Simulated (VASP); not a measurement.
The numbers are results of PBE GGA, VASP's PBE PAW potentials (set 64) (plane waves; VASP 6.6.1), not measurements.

The input files of a VASP run:

**KPOINTS**
```
Automatic mesh
0
Gamma
8 8 8
0 0 0
```

**INCAR**
```
LASPH=.TRUE.
LMAXMIX=4   ! l cut-off of mixed one-centre charges
PREC=Accurate
SYSTEM=Mg2Sn
ENCUT=480   ! plane-wave cut-off (eV)
ALGO=Normal   ! blocked Davidson
NELM=100   ! most electronic steps
LREAL=.FALSE.   ! projection in real space or not
GGA=PE
SIGMA=0.1   ! width (eV)
ISIF=2   ! forces and stress, cell fixed
LWAVE=.FALSE.
EDIFF=1E-7   ! SCF stop (eV)
LCHARG=.FALSE.
ISMEAR=1   ! Methfessel-Paxton
```

File POSCAR:
```
Mg2Sn
4.8137890
  0.0000000000   0.7071068515   0.7071068515
  0.7071068515   0.0000000000   0.7071068515
  0.7071068515   0.7071068515   0.0000000000
Mg Sn
2 1
direct
  0.2500000000   0.2500000000   0.2500000000
  0.7500000000   0.7500000000   0.7500000000
  0.0000000000   0.0000000000   0.0000000000
```

POTCAR, in this order: Mg Sn_d (PBE.64 set). Program: vasp_std.

The resulting files:

### OUTCAR
```
 ion  position               nearest neighbor table
   1  0.250  0.250  0.250-   3 2.95   3 2.95   3 2.95   3 2.95   2 3.40   2 3.40   2 3.40   2 3.40
                             2 3.40   2 3.40
   2  0.750  0.750  0.750-   3 2.95   3 2.95   3 2.95   3 2.95   1 3.40   1 3.40   1 3.40   1 3.40
                             1 3.40   1 3.40
   3  0.000  0.000  0.000-   2 2.95   2 2.95   2 2.95   1 2.95   2 2.95   1 2.95   1 2.95   1 2.95
  LATTYP: Found a face centered cubic cell.
 ALAT       =     6.8077263670
 Subroutine PRICEL returns:
 Original cell was already a primitive cell.
 Subroutine GETGRP returns: Found 48 space group operations
The static configuration has the point symmetry O_h .
The dynamic configuration has the point symmetry O_h .
 Subroutine INISYM returns: Found 48 space group operations
 Subroutine IBZKPT returns following result:
 Found     29 irreducible k-points:

 Following reciprocal coordinates:
            Coordinates               Weight
  0.000000  0.000000  0.000000      1.000000
  0.125000  0.000000  0.000000      8.000000
  0.250000  0.000000  0.000000      8.000000
  0.375000  0.000000  0.000000      8.000000
  0.500000  0.000000  0.000000      4.000000
  0.125000  0.125000  0.000000      6.000000
  0.250000  0.125000  0.000000     24.000000
  0.375000  0.125000  0.000000     24.000000
  0.500000  0.125000  0.000000     24.000000
 -0.375000  0.125000  0.000000     24.000000
 -0.250000  0.125000  0.000000     24.000000
 -0.125000  0.125000  0.000000     12.000000
  0.250000  0.250000  0.000000      6.000000
  0.375000  0.250000  0.000000     24.000000
  0.500000  0.250000  0.000000     24.000000
 -0.375000  0.250000  0.000000     24.000000
 -0.250000  0.250000  0.000000     12.000000
  0.375000  0.375000  0.000000      6.000000
  0.500000  0.375000  0.000000     24.000000
 -0.375000  0.375000  0.000000     12.000000
  0.500000  0.500000  0.000000      3.000000
  0.375000  0.250000  0.125000     24.000000
  0.500000  0.250000  0.125000     48.000000
 -0.375000  0.250000  0.125000     24.000000
  0.500000  0.375000  0.125000     24.000000
 -0.375000  0.375000  0.125000     48.000000
 -0.250000  0.375000  0.125000     24.000000
 -0.375000  0.500000  0.125000     12.000000
 -0.250000  0.500000  0.250000      6.000000
   k-points           NKPTS =     29   k-points in BZ     NKDIM =     29   number of bands    NBANDS=     13
   number of dos      NEDOS =    301   number of ions     NIONS =      3
   total plane-waves  NPLWV =  46656
   dimension x,y,z NGX =    36 NGY =   36 NGZ =   36
   dimension x,y,z NGXF=    72 NGYF=   72 NGZF=   72
   ions per type =               2   1
   PREC   = accura    normal or accurate (medium, high low for compatibility)
   ISTART =      0    job   : 0-new  1-cont  2-samecut
   ICHARG =      2    charge: 1-file 2-atom 10-const
   ISPIN  =      1    spin polarized calculation?
   LNONCOLLINEAR =      F non collinear calculations
   LSORBIT =      F    spin-orbit coupling
   INIWAV =      1    electr: 0-lowe 1-rand  2-diag
   ENCUT  =  480.0 eV  35.28 Ry    5.94 a.u.   8.60  8.60  8.60*2*pi/ulx,y,z
   NELM   =    100;   NELMIN=  2; NELMDL= -5     # of ELM steps
   EDIFF  = 0.1E-06   stopping-criterion for ELM
   LREAL  =      F    real-space projection
   NLSPLINE    = F    spline interpolate recip. space projectors
   LMAXMIX     =    4 max onsite mixed and CHGCAR
   VOSKOWN=      0    Vosko Wilk Nusair interpolation
   EDIFFG = 0.1E-05   stopping-criterion for IOM
   NSW    =      0    number of steps for IOM
   NBLOCK =      1;   KBLOCK =      1    inner block; outer block
   IBRION =     -1    ionic relax: 0-MD 1-quasi-New 2-CG
   NFREE  =      0    steps in history (QN), initial steepest desc. (CG)
   ISIF   =      2    stress and relaxation
   ISYM   =      2    0-nonsym 1-usesym 2-fastsym
...
```

### OSZICAR
```
       N       E                     dE             d eps       ncg     rms          rms(c)
DAV:   1     0.845095751835E+02    0.84510E+02   -0.82469E+03   754   0.135E+03
DAV:   2    -0.859196879079E+00   -0.85369E+02   -0.84115E+02   764   0.300E+02
DAV:   3    -0.754857954023E+01   -0.66894E+01   -0.65306E+01  1004   0.821E+01
DAV:   4    -0.772074107495E+01   -0.17216E+00   -0.17213E+00   923   0.145E+01
DAV:   5    -0.772589402733E+01   -0.51530E-02   -0.51606E-02  1047   0.220E+00    0.319E+00
DAV:   6    -0.748893325797E+01    0.23696E+00   -0.27309E-01   919   0.226E+00    0.179E+00
DAV:   7    -0.742696063225E+01    0.61973E-01   -0.21841E-01   884   0.312E+00    0.473E-01
DAV:   8    -0.742841280807E+01   -0.14522E-02   -0.15570E-02   894   0.170E+00    0.164E-01
DAV:   9    -0.742861434006E+01   -0.20153E-03   -0.13581E-03   894   0.513E-01    0.333E-02
DAV:  10    -0.742861142459E+01    0.29155E-05   -0.11321E-04   893   0.781E-02    0.151E-02
DAV:  11    -0.742862608031E+01   -0.14656E-04   -0.47792E-05   794   0.621E-02    0.100E-02
DAV:  12    -0.742862613794E+01   -0.57635E-07   -0.97292E-07   969   0.119E-02
   1 F= -.74286261E+01 E0= -.74288172E+01  d E =0.573318E-03
```

### OUTCAR
```
------------------------ aborting loop because EDIFF is reached ----------------------------------------
  FORCE on cell =-STRESS in cart. coord.  units (eV):
  Direction    XX          YY          ZZ          XY          YZ          ZX
  --------------------------------------------------------------------------------------
  Total        0.0258199      0.0258199      0.0258199      0.0000000      0.0000000      0.0000000
  in kB        0.5244678      0.5244678      0.5244678      0.0000000      0.0000000      0.0000000
  external PRESSURE =       0.5244678 kB  Pullay stress =       0.0000000 kB
  volume of cell :       78.88
      direct lattice vectors                 reciprocal lattice vectors
     0.000000000  3.403863183  3.403863183    -0.146891920  0.146891920  0.146891920
     3.403863183  0.000000000  3.403863183     0.146891920 -0.146891920  0.146891920
     3.403863183  3.403863183  0.000000000     0.146891920  0.146891920 -0.146891920
  FREE ENERGIE OF THE ION-ELECTRON SYSTEM (eV)
  ---------------------------------------------------
  free  energy   TOTEN  =        -7.4286261379 eV

  energy  without entropy=       -7.4291994558  energy(sigma->0) =       -7.42881724
```
(Selected blocks of OUTCAR.)

The compound is Mg2Sn in the antifluorite structure. It was relaxed first.
